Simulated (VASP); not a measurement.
Computed with PBE GGA with D3 dispersion (Becke-Johnson damping), VASP's PBE PAW potentials (set 64) (plane waves; VASP 6.6.1).

The input files of a VASP run:

### POSCAR
```
WS2 on Ir
5.455960
  1.0000000000   0.0000000000   0.0000000000
 -0.5000000000   0.8660254107   0.0000000000
  0.0000000000   0.0000000000   5.0779322062
Ir W S
16 3 6
Cart
  0.0000000000   0.0000000000   1.4271369729
  0.2503217422   0.1456995551   1.8249255203
 -0.0035067179   0.2894837069   2.2235719863
  0.0000000000   0.0000000000   2.6206550468
  0.7486828114   0.4328842299   1.4216213692
 -0.0000005000   0.5773505625   1.8211671578
 -0.2475453989   0.7243204642   2.2235719863
 -0.2538411673   0.4417844296   2.6324809644
  0.5005473313   0.0012049566   1.4216213692
  0.7486591139   0.1439360780   1.8249255203
  0.5000005000   0.2886748482   2.2282808838
  0.0095171197   0.8649660971   2.6324809644
  0.2507698573   0.4319362243   1.4216213692
  0.5010176441   0.5763906436   1.8249255203
  0.2510536168   0.7182457844   2.2235719863
  0.2443240478   0.4253002947   2.6324809644
  0.3325173799   0.0002097251   3.3426489689
  0.3339229373   0.5779520476   3.3426489689
  0.8335596828   0.2878636380   3.3426489689
  0.1678359534   0.2907041958   3.6313280662
  0.1686108645   0.2926209989   3.0493273118
  0.1643248068   0.8660235133   3.6313280662
  0.1622773511   0.8657362045   3.0493273118
 -0.3321607602   0.5753231124   3.6313280662
 -0.3308882156   0.5736936181   3.0493273118
```

INCAR:
```
ALGO = Normal
DIPOL = 0.5 0.5 0.5
EDIFF = 1E-6
ENCUT = 350
GGA = PE
IDIPOL = 3
ISMEAR = 1
IVDW = 12
LASPH = .TRUE.
LCHARG = .FALSE.
LDIPOL = .TRUE.
LMAXMIX = 6
LORBIT = 11
LREAL = Auto
LVHAR = .TRUE.
LWAVE = .FALSE.
NELM = 100
NELMIN = 4
PREC = Normal
SIGMA = 0.1
SYMPREC = 1E-4
SYSTEM = WS2 on Ir
```

**KPOINTS**
```
kpoints
0
gamma
 5 5 1
0 0 0
```

POTCAR, in this order: Ir W S (PBE.64 set). Program: vasp_std. Read from the step before: WAVECAR.

The run wrote:

**OUTCAR**
```
 ion  position               nearest neighbor table
   1  0.000  0.000  0.281-  14 2.68   2 2.68  10 2.68   9 2.73  13 2.73   5 2.73   9 2.73   5 2.73
                            13 2.73
   2  0.334  0.168  0.359-   7 2.68   1 2.68   3 2.70  13 2.70  11 2.70   9 2.71  10 2.72  14 2.72
                             6 2.72   6 2.73  10 2.74  14 2.74
   3  0.164  0.334  0.438-   4 2.68  10 2.68   2 2.70   6 2.70  11 2.71  16 2.71  15 2.72   7 2.72
                             7 2.74  15 2.74   8 2.74  11 2.75
   4  0.000  0.000  0.516-  12 2.68  16 2.68   8 2.68   3 2.68  15 2.68   7 2.68  12 2.78   8 2.78
                            16 2.78  23 2.98  25 2.98  21 2.98
   5  0.999  0.500  0.280-   6 2.69  14 2.70  10 2.71  13 2.72   9 2.72   1 2.73   1 2.73  13 2.74
                             9 2.74
   6  0.333  0.667  0.359-   5 2.69   9 2.69  13 2.69   7 2.70   3 2.70  15 2.70  14 2.72  10 2.72
                             2 2.72  14 2.73   2 2.73  10 2.73
   7  0.171  0.836  0.438-   4 2.68   2 2.68  14 2.70   6 2.70  11 2.71   8 2.71  15 2.72   3 2.72
                            15 2.74   3 2.74  12 2.74  11 2.75
   8  0.001  0.510  0.518-  25 2.42   4 2.68   7 2.71  11 2.71  16 2.72  12 2.72  16 2.74  12 2.74
                             3 2.74   4 2.78
   9  0.501  0.001  0.280-   6 2.69  10 2.70   2 2.71  13 2.72   5 2.72   1 2.73   1 2.73   5 2.74
                            13 2.74
  10  0.832  0.166  0.359-   3 2.68   1 2.68  15 2.70   9 2.70  11 2.70   5 2.71   2 2.72  14 2.72
                             6 2.72   6 2.73   2 2.74  14 2.74
  11  0.667  0.333  0.439-  10 2.70  14 2.70   2 2.70   3 2.71  15 2.71   7 2.71  12 2.71   8 2.71
                            16 2.71   3 2.75   7 2.75  15 2.75
  12  0.509  0.999  0.518-  23 2.42   4 2.68  15 2.71  11 2.71   8 2.72  16 2.72  16 2.74   8 2.74
                             7 2.74   4 2.78
  13  0.500  0.499  0.280-   6 2.69   2 2.70  14 2.71   5 2.72   9 2.72   1 2.73   1 2.73   5 2.74
                             9 2.74
  14  0.834  0.666  0.359-  15 2.68   1 2.68   7 2.70   5 2.70  11 2.70  13 2.71   2 2.72  10 2.72
                             6 2.72   6 2.73  10 2.74   2 2.74
  15  0.666  0.829  0.438-   4 2.68  14 2.68  10 2.70   6 2.70  11 2.71  12 2.71   7 2.72   3 2.72
                             7 2.74   3 2.74  16 2.74  11 2.75
  16  0.490  0.491  0.518-  21 2.42   4 2.68   3 2.71  11 2.71   8 2.72  12 2.72   8 2.74  12 2.74
                            15 2.74   4 2.78
  17  0.333  0.000  0.658-  22 2.40  23 2.41  20 2.41  24 2.41  25 2.43  21 2.43  19 3.14  18 3.14
                            19 3.15  18 3.15  18 3.16  19 3.16
  18  0.668  0.667  0.658-  20 2.40  21 2.41  24 2.41  22 2.41  23 2.43  25 2.43  17 3.14  19 3.14
                            19 3.15  17 3.15  17 3.16  19 3.16
  19  1.000  0.332  0.658-  24 2.40  25 2.41  22 2.41  20 2.41  21 2.43  23 2.43  17 3.14  18 3.14
                            17 3.15  18 3.15  18 3.16  17 3.16
  20  0.336  0.336  0.715-  18 2.40  17 2.41  19 2.41
...
```

**OSZICAR**
```
       N       E                     dE             d eps       ncg     rms          rms(c)
DAV:   1    -0.205677805011E+03   -0.20568E+03   -0.23696E-02  2328   0.862E-01    0.892E-01
DAV:   2    -0.208066304476E+03   -0.23885E+01   -0.52318E+00  2320   0.133E+01    0.148E+01
DAV:   3    -0.205660463805E+03    0.24058E+01   -0.45402E+00  2248   0.119E+01    0.803E-01
DAV:   4    -0.205667217973E+03   -0.67542E-02   -0.16743E-01  1864   0.122E+00    0.353E-01
DAV:   5    -0.205668202532E+03   -0.98456E-03   -0.12193E-02  1832   0.602E-01    0.279E-01
DAV:   6    -0.205667287664E+03    0.91487E-03   -0.71541E-03  1648   0.508E-01    0.974E-02
DAV:   7    -0.205667255613E+03    0.32050E-04   -0.51312E-04  1520   0.102E-01    0.679E-02
DAV:   8    -0.205667251857E+03    0.37566E-05   -0.10874E-04  1824   0.447E-02    0.625E-02
DAV:   9    -0.205667228814E+03    0.23042E-04   -0.44851E-05  1848   0.361E-02    0.378E-02
DAV:  10    -0.205667227971E+03    0.84301E-06   -0.32203E-05  1864   0.307E-02    0.281E-02
DAV:  11    -0.205667223688E+03    0.42836E-05   -0.15876E-05  1768   0.236E-02    0.165E-02
DAV:  12    -0.205667222224E+03    0.14638E-05   -0.44170E-06  1096   0.128E-02    0.948E-03
DAV:  13    -0.205667222415E+03   -0.19104E-06   -0.20784E-06   800   0.698E-03
   1 F= -.21921866E+03 E0= -.21921977E+03  d E =0.333641E-02
```

### OUTCAR
```
------------------------ aborting loop because EDIFF is reached ----------------------------------------
 Edisp (eV)  -13.55144
  FORCE on cell =-STRESS in cart. coord.  units (eV):
  Direction    XX          YY          ZZ          XY          YZ          ZX
  --------------------------------------------------------------------------------------
  Total     -13.63746   -13.63746    -1.07942     0.00000     0.00000     0.00000
  in kB     -30.59236   -30.59236    -2.42141     0.00000     0.00000     0.00000
  external pressure =      -21.20 kB  Pullay stress =        0.00 kB
  volume of cell :      714.22
      direct lattice vectors                 reciprocal lattice vectors
     5.455960000  0.000000000  0.000000000     0.183285801  0.105820106  0.000000000
    -2.727980000  4.725000000  0.000000000     0.000000000  0.211640212  0.000000000
     0.000000000  0.000000000 27.704995000     0.000000000  0.000000000  0.036094574
 POSITION                                       TOTAL-FORCE (eV/Angst)
 -----------------------------------------------------------------------------------
      0.00000      0.00000      7.78640        -0.000000     -0.000000     -0.087104
      1.36575      0.79493      9.95672        -0.032850     -0.017114     -0.116741
     -0.01913      1.57941     12.13172        -0.179465      0.022829      0.102935
      0.00000      0.00000     14.29819        -0.000000     -0.000000     -0.271184
      4.08478      2.36180      7.75631         0.041340      0.045335      0.121369
     -0.00000      3.15000      9.93622        -0.000000     -0.000000      0.079531
     -1.35060      3.95186     12.13172         0.109503      0.144007      0.102935
     -1.38495      2.41036     14.36271        -0.157062      0.127713     -0.043266
      2.73097      0.00657      7.75631         0.018591     -0.058469      0.121369
      4.08465      0.78531      9.95672         0.031246     -0.019892     -0.116741
      2.72798      1.57500     12.15741        -0.000000     -0.000000     -0.154844
      0.05193      4.71922     14.36271         0.189134      0.072163     -0.043266
      1.36819      2.35663      7.75631        -0.059931      0.013134      0.121369
      2.73353      3.14476      9.95672         0.001604      0.037006     -0.116741
      1.36974      3.91872     12.13172         0.069962     -0.166836      0.102935
      1.33302      2.32042     14.36271        -0.032072     -0.199877     -0.043266
      1.81420      0.00114     18.23736        -0.020746     -0.003309     -0.042643
      1.82187      3.15328     18.23736         0.007507      0.019621     -0.042643
      4.54787      1.57057     18.23736         0.013239     -0.016312     -0.042643
      0.91571      1.58607     19.81238        -0.043810     -0.080124      0.014551
      0.91993      1.59653     16.63701         0.061137      0.096818      0.108329
      0.89655      4.72499     19.81238         0.091295      0.002122      0.014551
      0.88538      4.72342     16.63701        -0.114415      0.004537      0.108329
     -1.81226      3.13894     19.81238        -0.047485      0.078003      0.014551
     -1.80531      3.13005     16.63701         0.053279     -0.101355      0.108329
 -----------------------------------------------------------------------------------
    total drift:                                0.000010      0.000015     -0.000906
  FREE ENERGIE OF THE ION-ELECTRON SYSTEM (eV)
  ---------------------------------------------------
  free  energy   TOTEN  =      -219.2186585812 eV

  energy  without entropy=     -219.2219949866  energy(sigma->0) =     -219.21977072

 total charge

# of ion       s       p       d       tot
------------------------------------------
    1        0.667   0.577   6.915   8.158
    2        0.670   0.741   6.959   8.370
    3        0.671   0.739   6.957   8.367
    4        0.652   0.594   7.033   8.279
    5        0.664   0.569   6.913   8.146
    6        0.671   0.740   6.956   8.367
    7        0.671   0.739   6.957   8.367
    8        0.652   0.650   7.011   8.313
    9        0.664   0.569   6.913   8.146
   10        0.670   0.741   6.959   8.370
   11        0.670   0.734   6.958   8.363
   12        0.652   0.650   7.011   8.313
   13        0.664   0.569   6.913   8.146
   14        0.670   0.741   6.959   8.370
   15        0.671   0.739   6.957   8.367
   16        0.652   0.650   7.011   8.313
   17        0.561   0.700   4.293   5.554
   18        0.561   0.700   4.293   5.554
   19        0.561   0.700   4.293   5.554
   20        1.360   2.358   0.000   3.718
   21        1.345   2.341   0.000   3.686
   22        1.360   2.358   0.000   3.718
   23        1.345   2.341   0.000   3.686
   24        1.360   2.358   0.000   3.718
   25        1.345   2.341   0.000   3.686
--------------------------------------------------
tot         20.430  26.939 124.256 171.625
```
(Selected blocks of OUTCAR.)

### OUTCAR
```
 val. band max:        2.4828927088   @ k =   0.2000   0.2000   0.0000

 cond. band min:       2.5351955361   @ k =   0.2000  -0.0000   0.0000


 Fermi energy:         2.4842672914

 k-point     1 :       0.0000    0.0000    0.0000
  band No.  band energies     occupation
      1     -13.8102      2.00000
      2     -12.2586      2.00000
      3     -11.5563      2.00000
      4     -11.5563      2.00000
      5     -10.8664      2.00000
      6     -10.8664      2.00000
      7      -8.0989      2.00000
      8      -6.7764      2.00000
      9      -5.8747      2.00000
     10      -5.2713      2.00000
     11      -5.2561      2.00000
     12      -5.2561      2.00000
     13      -5.2431      2.00000
     14      -5.1296      2.00000
     15      -5.1268      2.00000
     16      -5.1268      2.00000
     17      -5.0017      2.00000
     18      -4.8130      2.00000
     19      -4.7197      2.00000
     20      -4.6954      2.00000
     21      -4.6954      2.00000
     22      -4.4932      2.00000
     23      -4.4659      2.00000
     24      -4.4659      2.00000
     25      -4.2939      2.00000
     26      -4.2939      2.00000
     27      -4.0419      2.00000
     28      -3.9121      2.00000
     29      -3.9121      2.00000
     30      -3.8526      2.00000
     31      -3.6133      2.00000
     32      -3.6133      2.00000
     33      -3.5848      2.00000
     34      -3.2741      2.00000
     35      -2.9975      2.00000
     36      -2.9355      2.00000
     37      -2.9355      2.00000
     38      -2.4126      2.00000
     39      -2.4126      2.00000
     40      -2.1180      2.00000
     41      -1.8172      2.00000
     42      -1.8149      2.00000
     43      -1.8149      2.00000
     44      -1.5764      2.00000
     45      -1.5764      2.00000
     46      -1.5260      2.00000
     47      -1.5087      2.00000
     48      -1.4654      2.00000
     49      -1.4654      2.00000
     50      -1.4340      2.00000
     51      -1.4340      2.00000
...
```

This is a single-point run, converged in its electrons, on a geometry that is not fully relaxed: forces reach 0.27 eV/Å. The stack is a metal, and the space between the printed band edges comes from the coarse k-mesh.  Unless said otherwise, spin-orbit coupling is left out, though it shifts the bands of the heavy elements here.

The cell is a stack of two materials, WS2 and an Ir slab, forced onto one in-plane lattice, which leaves it under in-plane strain.
